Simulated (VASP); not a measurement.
Calculation: r2SCAN meta-GGA, VASP's PBE PAW potentials (set 64) (plane waves; VASP 6.6.1).

VASP input:

### INCAR
```
SYSTEM=MnSb
PREC=Accurate; ENCUT=400; LREAL=.FALSE.
LASPH=.TRUE.
EDIFF=1E-6; NELM=100; ALGO=Normal
LMAXMIX=4; LMIXTAU=.TRUE.
ISMEAR=1; SIGMA=0.1
METAGGA=R2SCAN
MAGMOM=3.8 3.8 -0.2 -0.2
ISPIN=2
IBRION=2; NSW=60; ISIF=3
EDIFFG=-0.02
LWAVE=.FALSE.; LCHARG=.FALSE.; LORBIT=10
```

File POSCAR:
```
MnSb
1.0
  2.0749768987  -3.5939654957   0.0000000000
  2.0749768987   3.5939654957   0.0000000000
  0.0000000000   0.0000000000   5.7021222521
Mn Sb
2 2
Cart
  0.0000000000   0.0000000000   2.8510611260
  0.0000000000   0.0000000000   5.7021222521
  2.0749768987   1.1979908945   1.4255305630
  2.0749768987  -1.1979908945   4.2765916891
```

KPOINTS:
```
Automatic mesh
0
Gamma
8 8 5
0 0 0
```

POTCAR, in this order: Mn_pv Sb (PBE.64 set). Program: vasp_std.

The run wrote:

### OUTCAR
```
 ion  position               nearest neighbor table
   1  0.000  0.000  0.500-   3 2.79   4 2.79   4 2.79   3 2.79   4 2.79   3 2.79   2 2.85   2 2.85
  LATTYP: Found a hexagonal cell.
 ALAT       =     4.1499538690
 C/A-ratio  =     1.3740206354
 Subroutine PRICEL returns:
 Original cell was already a primitive cell.
 Subroutine GETGRP returns: Found 24 space group operations
The static configuration has the point symmetry D_3d.
 The point group associated with its full space group is D_6h.
The dynamic configuration has the point symmetry D_3d.
The overall configuration has the point symmetry D_3d.
 Subroutine INISYM returns: Found 24 space group operations
 Subroutine IBZKPT returns following result:
 Found     30 irreducible k-points:

 Following reciprocal coordinates:
            Coordinates               Weight
  0.000000  0.000000  0.000000      1.000000
  0.125000  0.000000  0.000000      6.000000
  0.250000  0.000000  0.000000      6.000000
  0.375000  0.000000  0.000000      6.000000
  0.500000  0.000000  0.000000      3.000000
  0.125000  0.125000  0.000000      6.000000
  0.250000  0.125000  0.000000     12.000000
  0.375000  0.125000  0.000000     12.000000
  0.250000  0.250000  0.000000      6.000000
  0.375000  0.250000  0.000000      6.000000
  0.000000  0.000000  0.200000      2.000000
  0.125000  0.000000  0.200000     12.000000
  0.250000  0.000000  0.200000     12.000000
  0.375000  0.000000  0.200000     12.000000
  0.500000  0.000000  0.200000      6.000000
  0.125000  0.125000  0.200000     12.000000
  0.250000  0.125000  0.200000     24.000000
  0.375000  0.125000  0.200000     24.000000
  0.250000  0.250000  0.200000     12.000000
  0.375000  0.250000  0.200000     12.000000
  0.000000  0.000000  0.400000      2.000000
  0.125000  0.000000  0.400000     12.000000
  0.250000  0.000000  0.400000     12.000000
  0.375000  0.000000  0.400000     12.000000
  0.500000  0.000000  0.400000      6.000000
  0.125000  0.125000  0.400000     12.000000
  0.250000  0.125000  0.400000     24.000000
  0.375000  0.125000  0.400000     24.000000
  0.250000  0.250000  0.400000     12.000000
  0.375000  0.250000  0.400000     12.000000
   k-points           NKPTS =     30   k-points in BZ     NKDIM =     30   number of bands    NBANDS=     26
   number of dos      NEDOS =    301   number of ions     NIONS =      4
   total plane-waves  NPLWV =  31360
   dimension x,y,z NGX =    28 NGY =   28 NGZ =   40
   dimension x,y,z NGXF=    56 NGYF=   56 NGZF=   80
   ions per type =               2   2
   PREC   = accura    normal or accurate (medium, high low for compatibility)
   ISTART =      0    job   : 0-new  1-cont  2-samecut
   ICHARG =      2    charge: 1-file 2-atom 10-const
   ISPIN  =      2    spin polarized calculation?
   LNONCOLLINEAR =      F non collinear calculations
   LSORBIT =      F    spin-orbit coupling
   INIWAV =      1    electr: 0-lowe 1-rand  2-diag
   ENCUT  =  400.0 eV  29.40 Ry    5.42 a.u.   6.77  6.77  9.30*2*pi/ulx,y,z
   NELM   =    100;   NELMIN=  2; NELMDL= -5     # of ELM steps
   EDIFF  = 0.1E-05   stopping-criterion for ELM
   LREAL  =      F    real-space projection
   NLSPLINE    = F    spline interpolate recip. space projectors
   LMAXMIX     =    4 max onsite mixed and CHGCAR
   VOSKOWN=      0    Vosko Wilk Nusair interpolation
   EDIFFG = -.2E-01   stopping-criterion for IOM
   NSW    =     60    number of steps for IOM
   NBLOCK =      1;   KBLOCK =     60    inner block; outer block
   IBRION =      2    ionic relax: 0-MD 1-quasi-New 2-CG
   NFREE  =      1    steps in history (QN), initial steepest desc. (CG)
   ISIF   =      3    stress and relaxation
   ISYM   =      2    0-nonsym 1-usesym 2-fastsym
...
```

**OSZICAR**
```
       N       E                     dE             d eps       ncg     rms          rms(c)
DAV:   1     0.221996936172E+03    0.22200E+03   -0.17446E+04  3632   0.118E+03
DAV:   2    -0.733186699363E+02   -0.29532E+03   -0.28425E+03  3218   0.353E+02
DAV:   3    -0.886015204013E+02   -0.15283E+02   -0.14807E+02  3736   0.890E+01
DAV:   4    -0.889494401377E+02   -0.34792E+00   -0.34472E+00  3478   0.128E+01
DAV:   5    -0.889566687087E+02   -0.72286E-02   -0.72263E-02  3560   0.219E+00    0.147E+01
DAV:   6    -0.854845372058E+02    0.34721E+01   -0.30718E+01  3366   0.615E+01    0.181E+01
DAV:   7    -0.821627182689E+02    0.33218E+01   -0.59289E+00  3248   0.295E+01    0.615E+00
DAV:   8    -0.818777821900E+02    0.28494E+00   -0.84255E-01  3316   0.642E+00    0.379E+00
DAV:   9    -0.817557682211E+02    0.12201E+00   -0.33261E-01  3356   0.447E+00    0.173E+00
DAV:  10    -0.819493848442E+02   -0.19362E+00   -0.11218E-01  3232   0.277E+00    0.740E-01
DAV:  11    -0.819852229875E+02   -0.35838E-01   -0.21583E-02  3418   0.978E-01    0.262E-01
DAV:  12    -0.819928909547E+02   -0.76680E-02   -0.55426E-03  3282   0.488E-01    0.118E-01
DAV:  13    -0.819937141453E+02   -0.82319E-03   -0.69345E-04  3372   0.155E-01    0.666E-02
DAV:  14    -0.819937607169E+02   -0.46572E-04   -0.11273E-04  3270   0.785E-02    0.421E-02
DAV:  15    -0.819937401912E+02    0.20526E-04   -0.84707E-05  3210   0.609E-02    0.258E-02
DAV:  16    -0.819937759917E+02   -0.35801E-04   -0.65217E-06  3336   0.232E-02    0.164E-02
DAV:  17    -0.819937946785E+02   -0.18687E-04   -0.96625E-06  3214   0.220E-02    0.275E-03
DAV:  18    -0.819938048888E+02   -0.10210E-04   -0.15810E-06  2270   0.865E-03    0.145E-03
DAV:  19    -0.819938033103E+02    0.15784E-05   -0.10373E-07  1636   0.230E-03    0.445E-04
DAV:  20    -0.819938038519E+02   -0.54151E-06   -0.19360E-08  1636   0.981E-04
   1 F= -.81993804E+02 E0= -.81993812E+02  d E =-.819938E+02  mag=     7.2516
       N       E                     dE             d eps       ncg     rms          rms(c)
DAV:   1    -0.819969469991E+02   -0.31437E-02   -0.92452E-02  3218   0.228E+00    0.378E-01
DAV:   2    -0.819949085320E+02    0.20385E-02   -0.35161E-03  3428   0.549E-01    0.213E-01
DAV:   3    -0.819946310408E+02    0.27749E-03   -0.12035E-03  3330   0.388E-01    0.148E-01
DAV:   4    -0.819944222563E+02    0.20878E-03   -0.30609E-04  3638   0.160E-01    0.578E-02
DAV:   5    -0.819944569052E+02   -0.34649E-04   -0.33619E-05  3416   0.403E-02    0.257E-02
DAV:   6    -0.819944845473E+02   -0.27642E-04   -0.59625E-06  3518   0.192E-02    0.131E-02
DAV:   7    -0.819944938790E+02   -0.93317E-05   -0.30132E-06  2662   0.165E-02    0.459E-03
DAV:   8    -0.819944970587E+02   -0.31797E-05   -0.23744E-07  1590   0.421E-03    0.165E-03
DAV:   9    -0.819944983810E+02   -0.13223E-05   -0.79272E-08  1590   0.237E-03    0.749E-04
DAV:  10    -0.819944976941E+02    0.68686E-06   -0.31860E-08  1586   0.157E-03
   2 F= -.81994498E+02 E0= -.81994512E+02  d E =-.693842E-03  mag=     7.2544
       N       E                     dE             d eps       ncg     rms          rms(c)
DAV:   1    -0.819979075641E+02   -0.34092E-02   -0.11619E-01  3216   0.256E+00    0.425E-01
DAV:   2    -0.819953328008E+02    0.25748E-02   -0.44116E-03  3416   0.616E-01    0.239E-01
DAV:   3    -0.819949909367E+02    0.34186E-03   -0.14988E-03  3330   0.432E-01    0.165E-01
DAV:   4    -0.819947449784E+02    0.24596E-03   -0.38005E-04  3654   0.178E-01    0.644E-02
DAV:   5    -0.819947840245E+02   -0.39046E-04   -0.41523E-05  3394   0.448E-02    0.290E-02
DAV:   6    -0.819948145112E+02   -0.30487E-04   -0.75997E-06  3490   0.216E-02    0.148E-02
DAV:   7    -0.819948250907E+02   -0.10579E-04   -0.38493E-06  2704   0.186E-02    0.521E-03
DAV:   8    -0.819948287298E+02   -0.36391E-05   -0.29310E-07  1584   0.468E-03    0.187E-03
DAV:   9    -0.819948301906E+02   -0.14608E-05   -0.10144E-07  1584   0.267E-03    0.839E-04
DAV:  10    -0.819948293962E+02    0.79436E-06   -0.40918E-08  1582   0.178E-03
   3 F= -.81994829E+02 E0= -.81994835E+02  d E =-.102554E-02  mag=     7.2589
```

OUTCAR:
```
------------------------ aborting loop because EDIFF is reached ----------------------------------------
  FORCE on cell =-STRESS in cart. coord.  units (eV):
  Direction    XX          YY          ZZ          XY          YZ          ZX
  --------------------------------------------------------------------------------------
  Total        0.0225411      0.0225411      0.0518453      0.0000000      0.0000000     -0.0000000
  in kB        0.4245119      0.4245119      0.9763909      0.0000000      0.0000000     -0.0000000
  external PRESSURE =       0.6084716 kB  Pullay stress =       0.0000000 kB
  volume of cell :       85.07
      direct lattice vectors                 reciprocal lattice vectors
     2.069356177 -3.584230119 -0.000000000     0.241621044 -0.139499972  0.000000000
     2.069356177  3.584230119  0.000000000     0.241621044  0.139499972 -0.000000000
     0.000000000  0.000000000  5.735025449     0.000000000 -0.000000000  0.174367143
 POSITION                                       TOTAL-FORCE (eV/Angst)
 -----------------------------------------------------------------------------------
      0.00000      0.00000      2.86751         0.000000     -0.000000     -0.000000
      0.00000      0.00000      0.00000         0.000000     -0.000000     -0.000000
      2.06936      1.19475      1.43376        -0.000000      0.000000      0.000000
      2.06936     -1.19475      4.30127        -0.000000     -0.000000      0.000000
 -----------------------------------------------------------------------------------
    total drift:                                0.000000      0.000000      0.000000
  FREE ENERGIE OF THE ION-ELECTRON SYSTEM (eV)
  ---------------------------------------------------
  free  energy   TOTEN  =       -81.9948293962 eV

  energy  without entropy=      -81.9948451660  energy(sigma->0) =      -81.99483465

 total charge

# of ion       s       p       d       tot
------------------------------------------
    1        0.296   6.227   4.983  11.506
    2        0.296   6.227   4.983  11.506
    3        1.127   1.316   0.040   2.483
    4        1.127   1.316   0.040   2.483
--------------------------------------------------
tot          2.846  15.085  10.047  27.978

 magnetization (x)

# of ion       s       p       d       tot
------------------------------------------
    1        0.042   0.032   3.700   3.775
    2        0.042   0.032   3.700   3.775
    3        0.012  -0.203   0.004  -0.187
    4        0.012  -0.203   0.004  -0.187
--------------------------------------------------
tot          0.109  -0.341   7.409   7.176

 reached required accuracy - stopping structural energy minimisation
```
(Selected blocks of OUTCAR.)

### CONTCAR
```
MnSb
   1.00000000000000
     2.0693561768867141   -3.5842301192727728   -0.0000000000000000
     2.0693561768867141    3.5842301192727728    0.0000000000000000
     0.0000000000000000    0.0000000000000000    5.7350254488436212
  Mn              Sb
     2     2
Direct
     0.0000000000000000    0.0000000000000000    0.5000000000000000
     0.0000000000000000    0.0000000000000000    0.0000000000000000
     0.3333330000000032    0.6666669999999968    0.2500000000000000
     0.6666669999999968    0.3333330000000032    0.7500000000000000
```

The compound is MnSb in the NiAs type structure. This run relaxes it. Symmetry was kept, so distortions that lower it aren't found. The start is the result of an earlier pass.
